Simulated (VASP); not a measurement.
# HfCo3B2 in VASP: single point with r2SCAN

Aim: the single point of HfCo3B2 with r2SCAN.

Program: VASP 6.6.1. These are calculated values, not measurements. Logs are shortened: lines on timing, memory, paths and dates and some standing lists are left out, and cuts for length are marked.

**1. The cell of the first run**

The typed cell holds 6 atoms: a = 4.911 Å, b = 4.911 Å, c = 3.073 Å, α = 90.00°, β = 90.00°, γ = 60.00°.

**2. Single point, r2SCAN**

POSCAR reads:

```
HfCo3B2
1.0
    2.4552960000      4.2526950000      0.0000000000
   -2.4552960000      4.2526950000      0.0000000000
    0.0000000000      0.0000000000      3.0727800000
Hf Co B
1 3 2
Direct
    0.0000000000      0.0000000000      0.0000000000
    0.5000000000      0.5000000000      0.5000000000
    0.5000000000      0.0000000000      0.5000000000
    0.0000000000      0.5000000000      0.5000000000
    0.3333000000      0.3334000000      0.0000000000
    0.6666000000      0.6667000000      0.0000000000
```

INCAR.step1 reads:

```
SYSTEM = HfCo3B2
PREC     = Accurate       ! precision mode
ENCUT    = 520            ! plane-wave cutoff, eV
ISMEAR   = 1              ! smearing method
SIGMA    = 0.1966         ! smearing width, eV
LREAL    = .False.        ! projectors in reciprocal space
LASPH    = .True.         ! aspherical terms in the spheres
NELM     = 80             ! most SCF steps
NBANDS   = 30             ! bands
GGA      = PE             ! functional
ALGO     = Normal         ! electronic algorithm
EDIFF    = 1E-4           ! SCF threshold, eV
LWAVE    = .True.         ! write WAVECAR
LCHARG   = .False.        ! write CHGCAR
```

INCAR.step2 reads:

```
SYSTEM = HfCo3B2
PREC     = Accurate       ! precision mode
ENCUT    = 520            ! plane-wave cutoff, eV
EDIFF    = 1E-6           ! SCF threshold, eV
ISMEAR   = 1              ! smearing method
SIGMA    = 0.1966         ! smearing width, eV
LREAL    = .False.        ! projectors in reciprocal space
LASPH    = .True.         ! aspherical terms in the spheres
NELM     = 80             ! most SCF steps
ALGO     = Normal         ! electronic algorithm
ISIF     = 2              ! what is computed and relaxed
LWAVE    = .False.        ! write WAVECAR
LCHARG   = .True.         ! write CHGCAR
METAGGA  = R2SCAN         ! meta-GGA
LMIXTAU  = .True.       
LELF     = .True.         ! ELF
LVHAR    = .True.       
NBANDS   = 30             ! bands
ISTART   = 1
```

KPOINTS reads:

```
Automatic mesh
0
Gamma
  6 6 8
  0 0 0
```

Potentials or basis: VASP PAW PBE potentials, release 64 (Hf_pv, Co, B).

The run is started by

```bash
$ cat potpaw_PBE.64/Hf_pv/POTCAR potpaw_PBE.64/Co/POTCAR potpaw_PBE.64/B/POTCAR > POTCAR
$ cp INCAR.step1 INCAR
$ mpirun -np 1 vasp_std > vasp.out
$ cp INCAR.step2 INCAR
$ mpirun -np 1 vasp_std > vasp.out
```

OUTCAR:

```text
SYSTEM = HfCo3B2
   PREC = Accurate
   ENCUT = 520
   EDIFF = 1E-6
   ISMEAR = 1
   LREAL = .False.
   LASPH = .True.
   NELM = 80
   ISIF = 2
   METAGGA = R2SCAN
   ISTART = 1

 ion  position               nearest neighbor table
   1  0.000  0.000  0.000-   6 2.83   5 2.83   6 2.84   5 2.84   6 2.84   5 2.84   3 2.90   4 2.90
                             4 2.90   3 2.90   4 2.90   3 2.90   4 2.90   3 2.90   2 2.90   2 2.90
   2  0.500  0.500  0.500-   5 2.09   6 2.09   5 2.09   6 2.09   3 2.46   4 2.46   3 2.46   4 2.46
                             1 2.90   1 2.90   1 2.90   1 2.90
   3  0.500  0.000  0.500-   6 2.09   6 2.09   5 2.09   5 2.09   2 2.46   2 2.46   4 2.46   4 2.46
                             1 2.90   1 2.90   1 2.90   1 2.90
   4  0.000  0.500  0.500-   5 2.09   5 2.09   6 2.09   6 2.09   2 2.46   2 2.46   3 2.46   3 2.46
                             1 2.90   1 2.90   1 2.90   1 2.90
   5  0.333  0.333  0.000-   2 2.09   2 2.09   4 2.09   4 2.09   3 2.09   3 2.09   1 2.83   1 2.84
                             1 2.84
   6  0.667  0.667  0.000-   2 2.09   2 2.09   3 2.09   3 2.09   4 2.09   4 2.09   1 2.83   1 2.84
                             1 2.84

  LATTYP: Found a hexagonal cell.
 ALAT       =     4.9105899045
 C/A-ratio  =     0.6257455947

  Lattice vectors:

 A1 = (   2.4552960000,  -4.2526950000,   0.0000000000)
 A2 = (   2.4552960000,   4.2526950000,   0.0000000000)
 A3 = (   0.0000000000,   0.0000000000,   3.0727800000)

Analysis of symmetry for initial positions (statically):
=====================================================================
 Subroutine PRICEL returns:
 Original cell was already a primitive cell.

 Routine SETGRP: Setting up the symmetry group for a
 hexagonal supercell.

 Subroutine GETGRP returns: Found  4 space group operations
 (whereof  4 operations were pure point group operations)
 out of a pool of 24 trial point group operations.

The static configuration has the point symmetry C_2v.

Analysis of symmetry for dynamics (positions and initial velocities):
=====================================================================
 Subroutine PRICEL returns:
 Original cell was already a primitive cell.

 Routine SETGRP: Setting up the symmetry group for a
 hexagonal supercell.

 Subroutine GETGRP returns: Found  4 space group operations
 (whereof  4 operations were pure point group operations)
 out of a pool of 24 trial point group operations.

The dynamic configuration has the point symmetry C_2v.

 Subroutine INISYM returns: Found  4 space group operations
 (whereof  4 operations are pure point group operations),
 and found     1 'primitive' translations

----------------------------------------------------------------------------------------

                                     Primitive cell

  volume of cell :      64.1696

  direct lattice vectors                    reciprocal lattice vectors
     2.455296000  4.252695000  0.000000000     0.203641435  0.117572504  0.000000000
    -2.455296000  4.252695000  0.000000000    -0.203641435  0.117572504  0.000000000
     0.000000000  0.000000000  3.072780000     0.000000000  0.000000000  0.325438203

  length of vectors
     4.910589905  4.910589905  3.072780000     0.235144908  0.235144908  0.325438203

  position of ions in fractional coordinates (direct lattice)
     0.000000000  0.000000000  0.000000000
     0.500000000  0.500000000  0.500000000
     0.500000000  0.000000000  0.500000000
     0.000000000  0.500000000  0.500000000
     0.333300000  0.333400000  0.000000000
     0.666600000  0.666700000  0.000000000

  ion indices of the primitive-cell ions
   primitive index   ion index
                 1           1
                 2           2
                 3           3
                 4           4
                 5           5
                 6           6

----------------------------------------------------------------------------------------

 KPOINTS: Automatic mesh

Automatic generation of k-mesh.
 Grid dimensions read from file:
 generate k-points for:    6    6    8

 Generating k-lattice:

  Cartesian coordinates                     Fractional coordinates (reciprocal lattice)
     0.033940239  0.019595417  0.000000000     0.166666667  0.000000000  0.000000000
    -0.033940239  0.019595417  0.000000000     0.000000000  0.166666667  0.000000000
     0.000000000  0.000000000  0.040679775     0.000000000  0.000000000  0.125000000

  Length of vectors
     0.039190818  0.039190818  0.040679775

  Shift w.r.t. Gamma in fractional coordinates (k-lattice)
     0.000000000  0.000000000  0.000000000

 Subroutine IBZKPT returns following result:
 ===========================================

 Found     65 irreducible k-points:

 Following reciprocal coordinates:
            Coordinates               Weight
  0.000000  0.000000  0.000000      1.000000
  0.166667  0.000000  0.000000      4.000000
  0.166667  0.166667  0.000000      2.000000
  0.333333  0.000000  0.000000      4.000000
  0.333333  0.333333  0.000000      2.000000
  0.500000  0.000000  0.000000      2.000000
[... 16 lines left out ...]
  0.500000  0.166667  0.125000      8.000000
  0.333333  0.500000  0.125000      8.000000
 [... further k-points ...]
   k-points           NKPTS =     65   k-points in BZ     NKDIM =     65   number of bands    NBANDS=     30
   number of dos      NEDOS =    301   number of ions     NIONS =      6
   total plane-waves  NPLWV =  38400
   dimension x,y,z NGX =    40 NGY =   40 NGZ =   24
   dimension x,y,z NGXF=    80 NGYF=   80 NGZF=   48
   ions per type =               1   3   2
   NGX,Y,Z   is equivalent  to a cutoff of  13.54, 13.54, 12.98 a.u.
   NGXF,Y,Z  is equivalent  to a cutoff of  27.08, 27.08, 25.97 a.u.
 SYSTEM =  HfCo3B2
   PREC   = accura    normal or accurate (medium, high low for compatibility)
   ISTART =      1    job   : 0-new  1-cont  2-samecut
   ICHARG =      0    charge: 1-file 2-atom 10-const
   ISPIN  =      1    spin polarized calculation?
   LNONCOLLINEAR =      F non collinear calculations
   LSORBIT =      F    spin-orbit coupling
   LASPH  =      T    aspherical Exc in radial PAW
   ENCUT  =  520.0 eV  38.22 Ry    6.18 a.u.   9.13  9.13  5.71*2*pi/ulx,y,z
   NELM   =     80;   NELMIN=  2; NELMDL=  0     # of ELM steps
   EDIFF  = 0.1E-05   stopping-criterion for ELM
   LREAL  =      F    real-space projection
   EDIFFG = 0.1E-04   stopping-criterion for IOM
   NSW    =      0    number of steps for IOM
   IBRION =     -1    ionic relax: 0-MD 1-quasi-New 2-CG
   NFREE  =      0    steps in history (QN), initial steepest desc. (CG)
   ISIF   =      2    stress and relaxation
   ISYM   =      2    0-nonsym 1-usesym 2-fastsym
   POTIM  = 0.5000    time-step for ionic-motion
   TEBEG  =    0.0;   TEEND  =   0.0 temperature during run
   PSTRESS=    0.0 pullay stress
   NELECT =      43.0000    total number of electrons
   NUPDOWN=      -1.0000    fix difference up-down
   EMIN   =  10.00;   EMAX   =-10.00  energy-range for DOS
   EFERMI =   0.00;   METHOD = LEGACY
   ISMEAR =     1;   SIGMA  =   0.20  broadening in eV -4-tet -1-fermi 0-gaus
   EFERMI_NEDOS =   21; number of points for ismear=-14 and -15
   IALGO  =     38    algorithm
   IMIX   =      4    mixing-type and parameters
     AMIX     =   0.40;   BMIX     =  1.00
     AMIX_MAG =   1.60;   BMIX_MAG =  1.00
  volume/ion in A,a.u.               =      10.69        72.17
  Fermi-wavevector in a.u.,A,eV,Ry     =   1.432587  2.707198 27.923328  2.052307
  Thomas-Fermi vector in A             =   2.552199
   LORBIT       =      0    0 simple, 1 ext, 2 COOP (PROOUT), +10 PAW based schemes
   METAGGA = R2SCAN    functional components
   LHFCALC =     F    Hartree Fock is set to
   AEXX    =    0.0000 exact exchange contribution
   IVDW    =     0    specifies the selected vdW correction
   LEPSILON=     F    determine dielectric tensor
   LRPA    =     F    only Hartree local field effects (RPA)
 non-spin polarized calculation
 Methfessel and Paxton  Order N= 1 SIGMA  =   0.20
  energy-cutoff  :      520.00
  volume of cell :       64.17
 maximum number of plane-waves:      1752
 NGX is ok and might be reduce to    40
   NGX = 19   NGY = 19   NGZ = 11

 number of electron      42.9999997 magnetization

 Free energy of the ion-electron system (eV)
  ---------------------------------------------------
  ext. energy  EPLUGINS =         0.00000000
  ---------------------------------------------------
  free energy    TOTEN  =      -102.33234504 eV

  energy without entropy =     -102.33038528  energy(sigma->0) =     -102.33169179

 E-fermi :   8.4864     XC(G=0): -13.9574

 val. band max:        8.4744965197   @ k =   0.3333   0.5000   0.3750
 cond. band min:       8.5166237458   @ k =   0.0000   0.0000   0.3750
 fundamental gap:      0.0421272262
 Fermi energy:         8.4864206344

 k-point     1 :       0.0000    0.0000    0.0000
  band No.  band energies     occupation
      1     -23.7363      2.00000
      2     -23.7363      2.00000
      3     -23.4720      2.00000
      4      -3.5156      2.00000
      5       2.1357      2.00000
      6       2.2866      2.00000
[... 22 lines left out ...]
     29      14.8402      0.00000
     30      14.8408      0.00000

 k-point     2 :       0.1667    0.0000    0.0000
  band No.  band energies     occupation
      1     -23.7394      2.00000
      2     -23.7373      2.00000
      3     -23.4722      2.00000
      4      -3.2770      2.00000
      5       0.9177      2.00000
      6       2.4056      2.00000
[... 22 lines left out ...]
     29      14.6040      0.00000
     30      14.6939      0.00000

 k-point     3 :       0.1667    0.1667    0.0000
  band No.  band energies     occupation
      1     -23.7394      2.00000
      2     -23.7373      2.00000
      3     -23.4722      2.00000
      4      -3.2770      2.00000
      5       0.9174      2.00000
      6       2.4059      2.00000
[... 682 lines left out ...]
     29      13.5506      0.00000
     30      14.0404      0.00000

 k-point    24 :       0.3333    0.5000    0.1250
  band No.  band energies     occupation
      1     -23.7368      2.00000
      2     -23.7319      2.00000
      3     -23.5567      2.00000
      4      -1.8370      2.00000
      5      -0.6833      2.00000
      6       2.1669      2.00000
[... 22 lines left out ...]
     29      13.5506      0.00000
     30      14.0403      0.00000

 [... further k-points ...]

------------------------ aborting loop because EDIFF is reached ----------------------------------------

  FORCE on cell =-STRESS in cart. coord.  units (eV):
  Direction    XX          YY          ZZ          XY          YZ          ZX
  --------------------------------------------------------------------------------------
  -------------------------------------------------------------------------------------
  Total       -6.4567502     -6.4558227     -6.1454420      0.0000000      0.0000000      0.0000000
  in kB     -161.2111257   -161.1879672   -153.4384316      0.0000000      0.0000000      0.0000000
  external PRESSURE =    -158.6125082 kB  Pullay stress =       0.0000000 kB

 VOLUME and BASIS-vectors are now :
 -----------------------------------------------------------------------------
  energy-cutoff  :      520.00
  volume of cell :       64.17
      direct lattice vectors                 reciprocal lattice vectors
     2.455296000  4.252695000  0.000000000     0.203641435  0.117572504  0.000000000
    -2.455296000  4.252695000  0.000000000    -0.203641435  0.117572504  0.000000000
     0.000000000  0.000000000  3.072780000     0.000000000  0.000000000  0.325438203

 POSITION                                       TOTAL-FORCE (eV/Angst)
 -----------------------------------------------------------------------------------
      0.00000      0.00000      0.00000        -0.000321      0.000000      0.000000
      0.00000      4.25270      1.53639        -0.000168      0.000000      0.000000
      1.22765      2.12635      1.53639        -0.000758      0.000341      0.000000
     -1.22765      2.12635      1.53639        -0.000758     -0.000341      0.000000
     -0.00025      2.83527      0.00000         0.001003     -0.001373      0.000000
     -0.00025      5.67012      0.00000         0.001003      0.001373      0.000000
 -----------------------------------------------------------------------------------
    total drift:                               -0.000001      0.000000     -0.000000

  FREE ENERGIE OF THE ION-ELECTRON SYSTEM (eV)
  ---------------------------------------------------
  free  energy   TOTEN  =      -102.3323450397 eV

  energy  without entropy=     -102.3303852798  energy(sigma->0) =     -102.33169179
```

Run time: 8.1 min. Hardware: 1 thread of Intel Xeon Platinum 8375C at 2.90GHz (Ice Lake), shared host; peak memory 0.28 GiB.

What came out:

```yaml
Free_energy: -102.3323 eV
Pressure: -15.9 GPa
Band_gap_on_the_k_mesh: zero (an odd number of electrons rules out a gap without spin polarisation)
```

Levels at points of the mesh, in eV from the Fermi level:
| k point | band 19 | band 20 | band 21 | band 22 | band 23 | band 24 |
| --- | --- | --- | --- | --- | --- | --- |
| (0.00, 0.00, 0.00) | -0.85 | -0.85 | -0.72 | 0.50 | 0.61 | 0.80 |
| (0.50, 0.00, 0.00) | -1.42 | -0.87 | -0.77 | 0.10 | 1.00 | 1.21 |
| (0.50, 0.50, 0.00) | -1.42 | -0.87 | -0.77 | 0.10 | 1.00 | 1.21 |
| (0.00, 0.00, 0.50) | -1.13 | -1.05 | -0.83 | -0.83 | -0.44 | -0.44 |
| (0.50, 0.00, 0.50) | -0.96 | -0.85 | -0.67 | -0.46 | -0.26 | 1.04 |
| (0.50, 0.50, 0.50) | -0.96 | -0.85 | -0.67 | -0.46 | -0.26 | 1.04 |

Caveat: the cell stands under tension; the PAW data sets were made with another functional, which shifts forces and pressure a little; spin-orbit coupling is left out, which moves the levels of the heavy elements; the run has no spin polarisation. Spin polarisation is off, so any magnetic state and its effect on volume and gap are missing.
